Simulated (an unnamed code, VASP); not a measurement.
# Cross-check of Ta16Sn between VASP and the unnamed code, part 2 of 2

Aim: how closely do two programs agree when they are given the same cell, functional and k mesh? The cell is taken from a series of runs on this material, whose earlier steps may have relaxed, scaled, displaced or heated it; both programs get it as it stands.

VASP 6.6.1 and the unnamed code.

So far: Starting point; VASP: single point, PBE.

### 3. The unnamed code: single point, PBE

Level of this step: the unnamed code beside VASP: Kohn-Sham DFT, plane waves, PBE (unnamed code).

The unnamed code runs on its default PAW (the set named soft_2) files.

The same cell, functional, mesh and smearing now go to the unnamed code, which takes its cutoff from its data sets.

Input file input.yaml:

```yaml
crystal:
  lattice:
    - [6.62, 0.0, 0.0]
    - [3.31, 4.6810468915, 0.0]
    - [0.0, 0.0, 23.6215703372]
  atoms:
    - { symbol: Sn_h, position: [0.2499759716, 0.0, 0.7082331066] }
    - { symbol: Ta, position: [-0.0135426277, 0.0, 0.611141079] }
    - { symbol: Ta_h, position: [0.5135207078, 0.0, 0.611143829] }
    - { symbol: Ta_h, position: [0.0114422328, 0.4770975264, 0.6136710726] }
    - { symbol: Ta, position: [0.4885397592, 0.5229024736, 0.6136710726] }
    - { symbol: Ta, position: [0.749997705, 0.4999908457, 0.5158030869] }
    - { symbol: Ta, position: [0.2499885506, 0.5000091543, 0.5158030869] }
    - { symbol: Ta, position: [0.7499895007, 0.0, 0.5143816154] }
    - { symbol: Ta, position: [0.2499980128, 0.0, 0.5164714301] }
    - { symbol: Ta_h, position: [0.0, 0.0, 0.41659057] }
    - { symbol: Ta, position: [0.5, 0.0, 0.41659057] }
    - { symbol: Ta, position: [0.0, 0.5, 0.41659057] }
    - { symbol: Ta, position: [0.5, 0.5, 0.41659057] }
    - { symbol: Ta, position: [0.75, 0.5, 0.31750641] }
    - { symbol: Ta, position: [0.25, 0.5, 0.31750641] }
    - { symbol: Ta, position: [0.75, 0.0, 0.31750641] }
    - { symbol: Ta, position: [0.25, 0.0, 0.31750641] }
kpoints:
  mp_grid: { grid: [8, 8, 1] }
scf:
  occupations: { method: fermi_dirac, width: 0.05 }
  n_extra_bands: 14
hamiltonian:
  xc: pbe
  pseudopotentials: { kind: paw }
output:
  forces: true
  write_potential: true
  volumetric_format: []
  core_levels:
    shells: { Sn_h: "3d", Ta_h: "4f" }
    counted_from: fermi_level
    add_spin: false
efield:
  axis: 3
  dipole_correction: true
```

Run with:

```bash
$ dft run input.yaml --threads 8 --pin off --max-ram 20480MiB --backend cpu --events-out ev --progress --plain --runs-dir out
```

Numbers of over 12 decimals in the logs are rounded to 6 here.

The log of the run:

```text
scf.n_extra_bands = 14 over 111 filled bands (N_el = 222.0): the run solves 125 bands
Engine: dft, aarch64-unknown-linux-gnu
Pseudopotentials: kind: paw
Pseudopotential: Sn, paw, valence charge 14, recommended cutoff 420 eV (normal), Sn.paw
Pseudopotential: Ta, paw, valence charge 13, recommended cutoff 420 eV (normal), Ta.paw
Functional definition: PBE
  parameter kappa = 0.804
  parameter beta = 0.066725
  exchange = pbe_x(kappa = kappa, mu = beta*pi^2/3)
  correlation = pbe_c(beta = beta)
Crystal: 17 atoms, lattice volume = 731.998 Å³
Basis set: ecut = 420 eV, 14331 PW (Γ), exchange–correlation on 90×80×320 points (8 copies of the dense FFT grid, shifted against one another)
Bands: 125, of which v1, the nominal top of the filled ones, is band 111 counted from 1 (110 counted from 0)
Symmetry: 1 space group operations
Space group: P1 (ITA 1), of the structure as read, at distance tolerance 9.0e-5 Å
k-points: 34 of 64 (time reversal used)
Non-local potential: Sn, projectors of the file, l = 0: 2, l = 1: 2, l = 2: 2, l = 3: 2
Non-local potential: Ta, projectors of the file, l = 0: 3, l = 1: 2, l = 2: 2, l = 3: 1
PAW form: soft (Blöchl's): semilocal exchange-correlation on the pseudo side does not see the compensation charge
PAW one-centre angular grid: Sn, 590 points (default); XC on 64 Gauss nodes
PAW one-centre angular grid: Ta, 590 points (default); XC on 64 Gauss nodes
Initial density: superposition of atomic densities (neutral atoms: chi_scale 0, normalization atom), corrected by the library's trained network
Initial wavefunctions: pseudopotential atomic-orbital guess
Functional: x = pbe(κ = 0.804, μ = 0.219515), c = pbe(β = 0.066725)
SCF iter   1: F=—  HF=-164932.081765 eV  |F-HF|=—  |Δ(HF+E_count)|=         —  Δρ=5.89e-3  dr2=6.06e0  ethr=1.77e-3  p=0.004 e·Å  D=1.02e-3 V/Å  ΔV_dip=-0.02 eV  dr2_dipole=5.43e-1  V_vac-E_F(+/−)=4.96/4.99 eV  ⟨swp⟩=10.1  Hψ=20525  notcnv=0  defer=6
efield: sawtooth ramp at fractional position 0.9629 (placed from the atoms, in the widest stretch of the axis that holds none; the zero of the levels goes with the place), width 0.1000; the density the first Hamiltonian is built on has a dipole p = 0.004 e·Å; the dipole correction subtracts the counter field D = 1.02e-3 V/Å, which shifts the + side's vacuum level by -0.02 eV against the − side's; the planar-averaged density in the ramp window peaks in size at 5.0e-5 e/Å³
preconditioner: auto → LDOS  [metal: Δε(μ)=0.022 eV  Ē_g=3.157 eV  σ=0.050 eV  W_gap=0.11  n_scr=124 (ndim 8)  ℏωp=12.6 eV  f_vac=0.488  D(μ)=23.71/eV (n_scr^D=178)  β→1.0]
SCF iter   2: F=—  HF=-164931.896899 eV  |F-HF|=—  |Δ(HF+E_count)|=   1.85e-1  Δρ=1.79e-3  dr2=5.27e-2  ethr=1.77e-3  p=0.011 e·Å  D=2.68e-3 V/Å  ΔV_dip=-0.06 eV  dr2_dipole=7.09e-5  V_vac-E_F(+/−)=4.72/4.79 eV  ⟨swp⟩=2.2  Hψ=5147  notcnv=0  defer=12
SCF iter   3: F=—  HF=-164931.900061 eV  |F-HF|=—  |Δ(HF+E_count)|=   3.16e-3  Δρ=4.94e-4  dr2=9.28e-3  ethr=2.37e-5  p=0.018 e·Å  D=4.50e-3 V/Å  ΔV_dip=-0.11 eV  dr2_dipole=8.49e-5  V_vac-E_F(+/−)=4.70/4.81 eV  ⟨swp⟩=3.9  Hψ=9223  notcnv=0  defer=21
SCF iter   4: F=—  HF=-164931.899911 eV  |F-HF|=—  |Δ(HF+E_count)|=   1.50e-4  Δρ=1.50e-4  dr2=4.60e-4  ethr=4.18e-6  p=0.017 e·Å  D=4.15e-3 V/Å  ΔV_dip=-0.10 eV  dr2_dipole=4.59e-5  V_vac-E_F(+/−)=4.70/4.80 eV  ⟨swp⟩=2.6  Hψ=7335  notcnv=0  defer=21
SCF iter   5: F=—  HF=-164931.899904 eV  |F-HF|=—  |Δ(HF+E_count)|=   7.46e-6  Δρ=4.16e-5  dr2=3.40e-5  ethr=2.07e-7  p=0.017 e·Å  D=4.22e-3 V/Å  ΔV_dip=-0.10 eV  dr2_dipole=6.81e-9  V_vac-E_F(+/−)=4.70/4.80 eV  ⟨swp⟩=2.8  Hψ=8583  notcnv=0  defer=21
SCF iter   6: F=—  HF=-164931.899445 eV  |F-HF|=—  |Δ(HF+E_count)|=   4.59e-4  Δρ=1.46e-5  dr2=7.38e-6  ethr=1.53e-8  p=0.017 e·Å  D=4.23e-3 V/Å  ΔV_dip=-0.10 eV  dr2_dipole=7.70e-9  V_vac-E_F(+/−)=4.70/4.80 eV  ⟨swp⟩=2.1  Hψ=7140  notcnv=0  defer=21
SCF iter   7: F=—  HF=-164931.899446 eV  |F-HF|=—  |Δ(HF+E_count)|=   8.03e-7  Δρ=3.84e-6  dr2=2.59e-7  ethr=3.32e-9  p=0.017 e·Å  D=4.23e-3 V/Å  ΔV_dip=-0.10 eV  dr2_dipole=2.96e-9  V_vac-E_F(+/−)=4.70/4.80 eV  ⟨swp⟩=2.0  Hψ=6120  notcnv=0  defer=21
SCF iter   8: F=-164931.899446 eV  HF=-164931.899446 eV  |F-HF|=1.69e-8  |Δ(HF+E_count)|=   1.76e-7  Δρ=1.39e-6  dr2=3.22e-8  ethr=4.50e-11  p=0.017 e·Å  D=4.23e-3 V/Å  ΔV_dip=-0.10 eV  dr2_dipole=2.28e-9  V_vac-E_F(+/−)=4.70/4.80 eV  ⟨swp⟩=20.6  Hψ=38250  notcnv=0
[...]
── core hole 1/4: 3d of Sn_h 0 ──
── 3d of Sn_h 0: 483.503 eV over the cell without the hole, in 11 iterations ──
── core hole 2/4: 4f of Ta_h 2 ──
── 4f of Ta_h 2: 22.822 eV over the cell without the hole, in 10 iterations ──
── core hole 3/4: 4f of Ta_h 3 ──
── 4f of Ta_h 3: 23.035 eV over the cell without the hole, in 11 iterations ──
── core hole 4/4: 4f of Ta_h 9 ──
── 4f of Ta_h 9: 22.718 eV over the cell without the hole, in 11 iterations ──
SCF converged after 8 iterations
Free energy (F): -164931.899446 eV
Harris-Foulkes:  -164931.899446 eV  (|F-HF|=1.69e-8)
Internal energy: -164931.700122 eV  (E = F + TS)
E sigma→0 (E₀):  -164931.799784 eV
Entropy (-TS):   -0.199324 eV (-11.725 meV/atom)
Fermi energy:    5.187484 eV
Dipole field:    D = 0.004199 V/Å  (p = 0.016986 e·Å, saw-weighted, corrected)
Work function:   Φ+ = 4.7025 eV   Φ− = 4.8015 eV
Levels:          The Fermi level and band energies are counted from a zero that moves with the ramp; work functions are not
Vacuum region:   at the solve's end the planar-averaged density reaches 1.33e-5 e/Å³ inside the ramp window [0.9205, 0.1052] (bound 1e-5 e/Å³), and -3.45e-6 e/Å³ on another of its planes
--- Per-component energies (eV) ---
  E_band       = -4626.653788
  E_kinetic    = 6019.023860
  E_local      = -198008.625237  (includes V_loc(G=0)·N_el)
  E_nonlocal   = 205.137762
  E_hartree    = 96328.622552
  E_xc         = -3863.982844
  E_vxc        = -3342.039303  (∫ρ·V_xc dr)
  E_paw        = -138479.402991  (= ΣΔE_a)
  E_vpaw       = -2158.132766  (= ΣTr[D̂ρ^β])
  E_aug_tail   = 0.002300  (compensation charges beyond the density's cutoff)
  E_efield     = 0.000036  (sawtooth field / dipole correction)
  E_vefield    = 0.705451  (∫n·V_field dr)
  E_ewald      = 72867.524442
  E_smearing   = -0.199324  (= −TS)
  E_closure    = -0.000000  (closes the sum)
  Σ components = -164931.899446   (vs F -164931.899446, Δ=0.00e0)
--- Forces (eV/Å), atoms counted from 1 ---
  atom   1  Sn_h     0.00011292     0.00000048     0.00164748
  atom   2  Ta      -0.00147903    -0.00000817     0.02475447
  atom   3  Ta_h     0.00158373     0.00002160     0.02466707
  atom   4  Ta_h    -0.00002044     0.01641899     0.01947953
  atom   5  Ta      -0.00006892    -0.01643141     0.01948015
  atom   6  Ta       0.00012540     0.00044388     0.00858078
  atom   7  Ta       0.00012732    -0.00044849     0.00859518
  atom   8  Ta       0.00012581     0.00000267    -0.01901498
  atom   9  Ta      -0.00002542     0.00000204    -0.01418503
  atom  10  Ta_h     0.00723853     0.00000402    -0.48306122
  atom  11  Ta      -0.00751572     0.00000067    -0.48324267
  atom  12  Ta      -0.00014017    -0.02681804    -0.45082999
  atom  13  Ta      -0.00013610     0.02681333    -0.45083729
  atom  14  Ta       0.00000477    -0.00001292     0.47837334
  atom  15  Ta       0.00003085    -0.00000090     0.47837239
  atom  16  Ta      -0.00001533     0.00001484     0.42398271
  atom  17  Ta       0.00005270    -0.00000111     0.41336292
  max |Σ_I F_I| component: 1.25e-4 eV/Å
--- Band table (eV; the first three rows and the last of 34) ---
  k-point 0: bands = [... 107 lower, 5.3117, 5.5641, 5.5922, 5.6133, 5.7687, 5.8795, 5.8989, 6.2708, ... 10 higher]
  k-point 1: bands = [... 107 lower, 5.2409, 5.4377, 5.4538, 5.6523, 5.7461, 5.7626, 5.7917, 6.1272, ... 10 higher]
  k-point 2: bands = [... 107 lower, 5.1088, 5.1403, 5.4192, 5.4302, 5.5473, 5.5766, 5.7477, 5.7522, ... 10 higher]
  k-point 33: bands = [... 107 lower, 4.7654, 4.7733, 4.8119, 4.8613, 4.8761, 4.9128, 5.1733, 5.2670, ... 10 higher]
--- Core levels from the Fermi level (as output.core_levels.counted_from types it; a hole's nearest image at 5.7 Å) ---
  the holes have no spin, as output.core_levels.add_spin types it
  atom         alike  shell      binding/eV   shift/eV difference/eV images/eV   SCF
  Sn_h 0           1     3d         483.503     +0.000       483.503         –    11
  Ta_h 2           1     4f          22.822     +0.000        22.822         –    10
  Ta_h 3           1     4f          23.035     +0.214        23.035         –    11
  Ta_h 9           1     4f          22.718     -0.104        22.718         –    11
  the dataset of Sn_h with a 3d hole: scattering error 0.004 eV; free atom: scalar-relativistic, large and small components
  the two lines of Sn_h's 3d: 3d3/2 +5.041 eV and 3d5/2 -3.361 eV off its levels, 2 : 3 in strength
  the dataset of Ta_h with a 4f hole: scattering error 0.245 eV; outside its bounds: its channels together can move a line by 0.249 eV; free atom: scalar-relativistic, large and small components
  the two lines of Ta_h's 4f: 4f5/2 +1.080 eV and 4f7/2 -0.810 eV off its levels, 3 : 4 in strength
```

The job ended after 6.9 min (8 threads of Arm Neoverse V1, shared host; peak memory 4.9 GiB).

### 4. Side by side

Known differences besides the potentials themselves: the data sets hold 222 valence electrons in the unnamed code (on its default PAW (the set named soft_2) files) and 190 in VASP; the cutoff is 420 eV in the unnamed code and 400 eV in VASP. Total energies have different zeros and are not compared.

The two programs side by side:

```csv
quantity,unnamed code,VASP,difference
"work function, lower of the two faces (eV)",4.70,4.70,0.00
"work function, higher of the two faces (eV)",4.80,4.80,0.00
```

Forces on 7 of the 17 atoms, those with the largest forces and the largest differences (eV/Å; atoms numbered as in POSCAR):

```csv
atom,"unnamed code x, y, z","VASP x, y, z"
Ta10,"0.007, 0.000, -0.483","0.008, 0.000, -0.491"
Ta11,"-0.008, 0.000, -0.483","-0.008, 0.000, -0.491"
Ta12,"0.000, -0.027, -0.451","0.000, -0.027, -0.458"
Ta13,"0.000, 0.027, -0.451","0.000, 0.027, -0.458"
Ta14,"0.000, 0.000, 0.478","0.000, 0.000, 0.476"
Ta15,"0.000, 0.000, 0.478","0.000, 0.000, 0.476"
Ta16,"0.000, 0.000, 0.424","0.000, 0.000, 0.423"
```

The forces differ by 2.9 meV/Å r.m.s., which is 1.6 % of the r.m.s. force of 0.183 eV/Å (both taken over all components). Where the cell holds vacuum, a pressure given here is an average over it and none of the material.

### 5. Outcome

```json
{
 "r.m.s. force difference (single point, PBE)": "2.9 meV/Å"
}
```

**Reading.** The r.m.s. force difference is 2.9 meV/Å (single point, PBE), within the 12 meV/Å picked in this series as the mark of a large difference. The data sets hold unlike numbers of valence electrons (222 in the unnamed code and 190 in VASP), so part of the differences may come from the potentials. How closely two codes agree says nothing of how well the functional describes the real material.

[Lines on the potential files, build, host, timing and source positions are cut from VASP's logs without a mark.]

[Logs are printed without paths, hosts, clocks, repeated set-up lines and the standing remarks that a program may print on its own settings, such as how far it seeks lower states.]

[Hosts, paths, dates, database ids (printed as entryN), source tags and the programs' standing remarks are cut or masked in the printed files.]

[VASP runs that did not converge can be left out without a line of their own.]
